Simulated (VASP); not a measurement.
# PtBr2 (C2/m) in VASP: notebook

The runs below take PtBr2 through single point, with r2SCAN+U.

All numbers are computed with VASP 6.6.1; they aren't measurements. Logs are shortened: lines on timing, memory, paths and dates and some standing lists are left out, and cuts for length are marked.

### Step 1. The crystal as given

Symmetry: C2/m, No. 12, monoclinic system. The conventional cell has a = 6.951 Å, b = 4.261 Å, c = 4.901 Å, α = 90.00°, β = 90.04°, γ = 90.00°. Pt (site symmetry 2/m) has 6 Br at 2.59 to 2.87 Å as nearest neighbours. Br (site symmetry m) has 3 Pt at 2.59 to 2.87 Å as nearest neighbours.

The cell comes from a database or a generator and needn't be the stable form of this composition.

### Step 2. Single point, r2SCAN+U, collinear spin, zero start

The input, INCAR:

```
  PREC = Accurate
  ENCUT = 520
  EDIFF = 1E-6
  ISMEAR = 0
  SIGMA = 0.05
  LREAL = F
  LASPH = T
  NELM = 80
  ALGO = Normal
  ISIF = 2
  LWAVE = F
  LCHARG = T
  ISPIN = 2
  MAGMOM = 0 0 0
  LORBIT = 11
  LMAXMIX = 4
  LDAU = T
  LDAUTYPE = 2
  LDAUL = 2 -1
  LDAUU = 3 0
  LDAUJ = 0 0
  LDAUPRINT = 1
  METAGGA = R2SCAN
  LMIXTAU = T
  LELF = T
  LVHAR = T
```

The input, KPOINTS:

```
Automatic mesh
0
Gamma
  5 5 4
```

The input, POSCAR:

```
PtBr2
1.0
    3.4753837400     -2.1304793700      0.0000000000
    3.4753837400      2.1304793700      0.0000000000
   -0.0034215600      0.0000000000      4.9010198600
Pt Br
1 2
Direct
    0.0000000000      0.0000000000      0.0000000000
    0.6879000000      0.6879000000      0.2889000000
    0.3121000000      0.3121000000      0.7111000000
```

Potentials or basis: VASP PAW PBE potentials, release 64 (Pt, Br).

Command:

```console
> cat potpaw_PBE.64/Pt/POTCAR potpaw_PBE.64/Br/POTCAR > POTCAR
> mpirun -np 1 vasp_std > vasp.out
```

OUTCAR:

```text
PREC = Accurate
   ENCUT = 520
   EDIFF = 1E-6
   ISMEAR = 0
   LREAL = F
   LASPH = T
   NELM = 80
   ISIF = 2
   ISPIN = 2
   LORBIT = 11
   METAGGA = R2SCAN

 ion  position               nearest neighbor table
   1  0.000  0.000  0.000-   2 2.59   3 2.59   2 2.87   2 2.87   3 2.87   3 2.87
   2  0.688  0.688  0.289-   1 2.59   1 2.87   1 2.87
   3  0.312  0.312  0.711-   1 2.59   1 2.87   1 2.87

  LATTYP: Found a base centered monoclinic cell.
 ALAT       =     6.9507674800
 B/A-ratio  =     0.6130198935
 C/A-ratio  =     0.7051050216
 COS(beta)  =    -0.0006981321

  Lattice vectors:

 A1 = (   3.4753837400,  -2.1304793700,   0.0000000000)
 A2 = (   3.4753837400,   2.1304793700,   0.0000000000)
 A3 = (  -0.0034215600,   0.0000000000,   4.9010198600)

Analysis of symmetry for initial positions (statically):
=====================================================================
 Subroutine PRICEL returns:
 Original cell was already a primitive cell.

 Routine SETGRP: Setting up the symmetry group for a
 base centered monoclinic supercell.

 Subroutine GETGRP returns: Found  4 space group operations
 (whereof  4 operations were pure point group operations)
 out of a pool of  4 trial point group operations.

The static configuration has the point symmetry C_2h.

Analysis of symmetry for dynamics (positions and initial velocities):
=====================================================================
 Subroutine PRICEL returns:
 Original cell was already a primitive cell.

 Routine SETGRP: Setting up the symmetry group for a
 base centered monoclinic supercell.

 Subroutine GETGRP returns: Found  4 space group operations
 (whereof  4 operations were pure point group operations)
 out of a pool of  4 trial point group operations.

The dynamic configuration has the point symmetry C_2h.

Analysis of structural, dynamic, and magnetic symmetry:
=====================================================================
 Subroutine PRICEL returns:
 Original cell was already a primitive cell.

 Routine SETGRP: Setting up the symmetry group for a
 base centered monoclinic supercell.

 Subroutine GETGRP returns: Found  4 space group operations
 (whereof  4 operations were pure point group operations)
 out of a pool of  4 trial point group operations.

The overall configuration has the point symmetry C_2h.

 Subroutine INISYM returns: Found  4 space group operations
 (whereof  4 operations are pure point group operations),
 and found     1 'primitive' translations

----------------------------------------------------------------------------------------

                                     Primitive cell

  volume of cell :      72.5766

  direct lattice vectors                    reciprocal lattice vectors
     3.475383740 -2.130479370  0.000000000     0.143869005 -0.234688966  0.000100440
     3.475383740  2.130479370  0.000000000     0.143869005  0.234688966  0.000100440
    -0.003421560  0.000000000  4.901019860     0.000000000  0.000000000  0.204039165

  length of vectors
     4.076424228  4.076424228  4.901021054     0.275276609  0.275276609  0.204039165

  position of ions in fractional coordinates (direct lattice)
     0.000000000  0.000000000  0.000000000
     0.687900000  0.687900000  0.288900000
     0.312100000  0.312100000  0.711100000

  ion indices of the primitive-cell ions
   primitive index   ion index
                 1           1
                 2           2
                 3           3

----------------------------------------------------------------------------------------

 KPOINTS: Automatic mesh
[... 85 lines left out ...]
   IALGO  =     38    algorithm
   IMIX   =      4    mixing-type and parameters
     AMIX     =   0.40;   BMIX     =  1.00
     AMIX_MAG =   1.60;   BMIX_MAG =  1.00
  volume/ion in A,a.u.               =      24.19       163.26
  Fermi-wavevector in a.u.,A,eV,Ry     =   1.132087  2.139334 17.437506  1.281621
  Thomas-Fermi vector in A             =   2.268787
   LORBIT       =     11    0 simple, 1 ext, 2 COOP (PROOUT), +10 PAW based schemes
 LDA+U is selected, type is set to LDAUTYPE =  2
   angular momentum for each species LDAUL =     2   -1
   U (eV)           for each species LDAUU =   3.0  0.0
   J (eV)           for each species LDAUJ =   0.0  0.0
   METAGGA = R2SCAN    functional components
   LHFCALC =     F    Hartree Fock is set to
   AEXX    =    0.0000 exact exchange contribution
   IVDW    =     0    specifies the selected vdW correction
   LEPSILON=     F    determine dielectric tensor
   LRPA    =     F    only Hartree local field effects (RPA)
 spin polarized calculation
 Gauss-broadening in eV      SIGMA  =   0.05
  energy-cutoff  :      520.00
  volume of cell :       72.58
 maximum number of plane-waves:      1969
 NGX is ok and might be reduce to    30
   NGX = 15   NGY = 15   NGZ = 19

 number of electron      23.9999996 magnetization       0.0000002

 Free energy of the ion-electron system (eV)
  ---------------------------------------------------
  ext. energy  EPLUGINS =         0.00000000
  ---------------------------------------------------
  free energy    TOTEN  =       -82.04995071 eV

  energy without entropy =      -82.04691251  energy(sigma->0) =      -82.04843161

atom =   1  type =  1  l = 2

 onsite density matrix

spin component  1

  0.9136 -0.0121  0.0000  0.0000  0.0000
 -0.0121  0.9080  0.0000  0.0000  0.0000
  0.0000  0.0000  0.9205  0.0108 -0.0113
  0.0000  0.0000  0.0108  0.6516  0.1945
  0.0000  0.0000 -0.0113  0.1945  0.7744

spin component  2

  0.9138 -0.0118  0.0000  0.0000  0.0000
 -0.0118  0.9084  0.0000  0.0000  0.0000
  0.0000  0.0000  0.9206  0.0107 -0.0112
  0.0000  0.0000  0.0107  0.6513  0.1945
  0.0000  0.0000 -0.0112  0.1945  0.7746

 occupancies and eigenvectors

  o =  0.5084  v =  0.0000  0.0000  0.0000  0.0000  0.0000  0.0000  0.0000  0.0369 -0.8062  0.5905      0.0000  0.0000  0.0000  0.0000  0.0000  0.0000  0.0000  0.0000  0.0000  0.0000
  o =  0.5085  v =  0.0000  0.0000  0.0373 -0.8058  0.5910  0.0000  0.0000  0.0000  0.0000  0.0000      0.0000  0.0000  0.0000  0.0000  0.0000  0.0000  0.0000  0.0000  0.0000  0.0000
  o =  0.8984  v = -0.6225 -0.7826  0.0000  0.0000  0.0000  0.0000  0.0000  0.0000  0.0000  0.0000      0.0000  0.0000  0.0000  0.0000  0.0000  0.0000  0.0000  0.0000  0.0000  0.0000
  o =  0.8990  v =  0.0000  0.0000  0.0000  0.0000  0.0000 -0.6220 -0.7830  0.0000  0.0000  0.0000      0.0000  0.0000  0.0000  0.0000  0.0000  0.0000  0.0000  0.0000  0.0000  0.0000
  o =  0.9156  v =  0.0000  0.0000  0.0000  0.0000  0.0000  0.0000  0.0000  0.4406  0.5435  0.7145      0.0000  0.0000  0.0000  0.0000  0.0000  0.0000  0.0000  0.0000  0.0000  0.0000
  o =  0.9156  v =  0.0000  0.0000  0.4401  0.5442  0.7142  0.0000  0.0000  0.0000  0.0000  0.0000      0.0000  0.0000  0.0000  0.0000  0.0000  0.0000  0.0000  0.0000  0.0000  0.0000
  o =  0.9224  v =  0.0000  0.0000  0.8972 -0.2334 -0.3750  0.0000  0.0000  0.0000  0.0000  0.0000      0.0000  0.0000  0.0000  0.0000  0.0000  0.0000  0.0000  0.0000  0.0000  0.0000
  o =  0.9225  v =  0.0000  0.0000  0.0000  0.0000  0.0000  0.0000  0.0000  0.8969 -0.2338 -0.3753      0.0000  0.0000  0.0000  0.0000  0.0000  0.0000  0.0000  0.0000  0.0000  0.0000
  o =  0.9232  v = -0.7826  0.6225  0.0000  0.0000  0.0000  0.0000  0.0000  0.0000  0.0000  0.0000      0.0000  0.0000  0.0000  0.0000  0.0000  0.0000  0.0000  0.0000  0.0000  0.0000
  o =  0.9232  v =  0.0000  0.0000  0.0000  0.0000  0.0000 -0.7830  0.6220  0.0000  0.0000  0.0000      0.0000  0.0000  0.0000  0.0000  0.0000  0.0000  0.0000  0.0000  0.0000  0.0000

 number of electron      23.9999996 magnetization      -0.0010881

 Free energy of the ion-electron system (eV)
  ---------------------------------------------------
  ext. energy  EPLUGINS =         0.00000000
  ---------------------------------------------------
  free energy    TOTEN  =       -75.56011627 eV

  energy without entropy =      -75.55682279  energy(sigma->0) =      -75.55846953

 E-fermi :   3.7578     XC(G=0): -10.3754

 val. band max:        3.7344579344   @ k =  -0.4000   0.2000   0.5000
 cond. band min:       3.7837058330   @ k =  -0.4000  -0.0000   0.2500
 fundamental gap:      0.0492478985
 Fermi energy:         3.7578186249

 spin component 1

 k-point     1 :       0.0000    0.0000    0.0000
  band No.  band energies     occupation
      1     -13.2159      1.00000
      2     -11.5781      1.00000
      3      -2.4441      1.00000
      4      -1.5422      1.00000
      5      -1.2755      1.00000
      6       0.6525      1.00000
[... 895 lines left out ...]
      5      -1.3030      1.00000
      6      -0.5111      1.00000
[... 8 lines left out ...]
     15       9.5762      0.00000
     16      11.4400      0.00000

 [... further k-points ...]

------------------------ aborting loop because EDIFF is reached ----------------------------------------

  FORCE on cell =-STRESS in cart. coord.  units (eV):
  Direction    XX          YY          ZZ          XY          YZ          ZX
  --------------------------------------------------------------------------------------
  -------------------------------------------------------------------------------------
  Total       -4.4427278     -0.2816796     -0.2910703      0.0000000      0.0000000      2.0946633
  in kB      -98.0762224     -6.2182673     -6.4255735      0.0000000      0.0000000     46.2411104
  external PRESSURE =     -36.9066878 kB  Pullay stress =       0.0000000 kB

 VOLUME and BASIS-vectors are now :
 -----------------------------------------------------------------------------
  energy-cutoff  :      520.00
  volume of cell :       72.58
      direct lattice vectors                 reciprocal lattice vectors
     3.475383740 -2.130479370  0.000000000     0.143869005 -0.234688966  0.000100440
     3.475383740  2.130479370  0.000000000     0.143869005  0.234688966  0.000100440
    -0.003421560  0.000000000  4.901019860     0.000000000  0.000000000  0.204039165

 POSITION                                       TOTAL-FORCE (eV/Angst)
 -----------------------------------------------------------------------------------
      0.00000      0.00000      0.00000        -0.000000      0.000000      0.000000
      4.78044      0.00000      1.41590         0.258260      0.000000     -1.583086
      2.16690      0.00000      3.48512        -0.258260      0.000000      1.583086
 -----------------------------------------------------------------------------------
    total drift:                                0.000000      0.000000      0.000000

  FREE ENERGIE OF THE ION-ELECTRON SYSTEM (eV)
  ---------------------------------------------------
  free  energy   TOTEN  =       -75.5601162676 eV

  energy  without entropy=      -75.5568227872  energy(sigma->0) =      -75.55846953

 total charge

# of ion       s       p       d       tot
------------------------------------------
    1        0.422   0.283   8.292   8.997
    2        1.630   3.145   0.037   4.811
    3        1.630   3.145   0.037   4.811
--------------------------------------------------
tot          3.683   6.573   8.365  18.620

 magnetization (x)

# of ion       s       p       d       tot
------------------------------------------
    1        0.000   0.000  -0.001  -0.001
    2       -0.000  -0.000   0.000  -0.000
    3       -0.000  -0.000   0.000  -0.000
--------------------------------------------------
tot         -0.000  -0.001  -0.001  -0.001
```

Run time: 3.4 min. Hardware: 1 thread of Intel Xeon 6975P-C (Granite Rapids), shared host; peak memory 0.25 GiB.

What came out:

| Property | Result |
| --- | --- |
| Free energy | -75.5601 eV |
| Pressure | -3.7 GPa |
| Largest force | 1.604 eV/Å |
| Band gap on the k mesh | none (metal or under the smearing width) |
| Net moment | 0.00 μB per cell |
| Valence electrons inside the program's atomic spheres | Pt 9.00; Br 4.81 |

Forces in eV/Å, atoms in the order of the input:
```
Pt   0.000  0.000  0.000
Br   0.258  0.000 -1.583
Br  -0.258  0.000  1.583
```

Levels at points of the mesh, in eV from the Fermi level:
Spin up:
| k point | band 8 | band 9 | band 10 | band 11 | band 12 | band 13 | band 14 | band 15 | band 16 |
| --- | --- | --- | --- | --- | --- | --- | --- | --- | --- |
| (0.00, 0.00, 0.00) | -2.83 | -2.23 | -1.98 | -1.46 | -0.93 | 0.08 | 2.12 | 4.55 | 6.86 |
| (0.00, 0.00, 0.50) | -3.17 | -3.15 | -2.89 | -2.29 | 0.25 | 0.81 | 4.31 | 5.04 | 7.08 |
Spin down:
```
           k point  band 10  band 11  band 12  band 13  band 14  band 15
(0.00, 0.00, 0.00)    -1.98    -1.46    -0.93     0.08     2.12     4.55
(0.00, 0.00, 0.50)    -2.89    -2.29     0.25     0.81     4.31     5.04
```

Eigenvalues of the final occupation matrices:
| site | spin | trace | eigenvalues |
| --- | --- | --- | --- |
| site 1 d | 1 | 4.17 | 0.51 0.90 0.92 0.92 0.92 |
| site 1 d | 2 | 4.17 | 0.51 0.90 0.92 0.92 0.92 |

Caveat: the PAW data sets were made with another functional, which shifts forces and pressure a little. Spin-orbit coupling is left out, which matters for the levels of Pt.

### Step 3. Single point, r2SCAN+U, collinear spin, random start

The input, INCAR:

```
SYSTEM = PtBr2
  ALGO = Normal
  EDIFF = 1E-6
  ENCUT = 520
  ISIF = 2
  ISMEAR = 0
  ISPIN = 2
  LASPH = .True.
  LCHARG = .False.
  LDAU = .True.
  LDAUJ = 0 0
  LDAUL = 2 -1
  LDAUPRINT = 1
  LDAUTYPE = 2
  LDAUU = 3 0
  LMAXMIX = 4
  LMIXTAU = .True.
  LORBIT = 11
  LREAL = .False.
  LWAVE = .False.
  MAGMOM = -0.01 0 0
  METAGGA = R2SCAN
  NELM = 100
  PREC = Accurate
  SIGMA = 0.05
```

The input, KPOINTS:

```
k-points
0
Gamma
  5 5 4
  0 0 0
```

POSCAR is that of step 2.

Potentials or basis: VASP PAW PBE potentials, release 64 (Pt, Br).

Command:

```console
> cat potpaw_PBE.64/Pt/POTCAR potpaw_PBE.64/Br/POTCAR > POTCAR
> mpirun -np 1 vasp_std > vasp.out
```

It took 5 min on 1 thread of Intel Xeon 6975P-C (Granite Rapids), shared host; peak memory 0.25 GiB.

It converged, with:

| Item | Value |
| --- | --- |
| Free energy | -75.6589 eV |
| Pressure | -2.6 GPa |
| Largest force | 1.342 eV/Å |
| Band gap on the k mesh | none (metal or under the smearing width) |
| Net moment | -0.02 μB per cell |
| Site moments | Pt -0.18; Br +0.08 μB |
| Valence electrons inside the program's atomic spheres | Pt 8.96; Br 4.82 |

Forces in eV/Å, atoms in the order of the input:
```
Pt   0.000  0.000  0.000
Br  -0.334  0.000 -1.299
Br   0.334  0.000  1.299
```

Stress tensor (GPa, compression positive):
```
-5.64  0.00  0.58
 0.00 -2.96  0.00
 0.58  0.00  0.67
```

Levels at points of the mesh, in eV from the Fermi level:
Spin up:
| k point | band 10 | band 11 | band 12 | band 13 | band 14 | band 15 |
| --- | --- | --- | --- | --- | --- | --- |
| (0.00, 0.00, 0.00) | -1.89 | -1.35 | -1.19 | 0.75 | 2.40 | 4.66 |
| (0.00, 0.00, 0.50) | -2.87 | -2.29 | 0.03 | 1.57 | 4.50 | 5.17 |
Spin down:
```tsv
k point	band 10	band 11	band 12	band 13	band 14	band 15
(0.00, 0.00, 0.00)	-1.75	-1.21	-0.51	-0.25	2.15	4.67
(0.00, 0.00, 0.50)	-2.86	-2.35	0.21	0.87	4.38	5.17
```

Eigenvalues of the final occupation matrices:
```csv
site,spin,trace,eigenvalues
site 1 d,1,4.06,0.34 0.92 0.93 0.93 0.95
site 1 d,2,4.22,0.59 0.87 0.92 0.92 0.93
```

Caveat: the PAW data sets were made with another functional, which shifts forces and pressure a little. Spin-orbit coupling is left out, which matters for the levels of Pt.

[end of part 1 of 2]
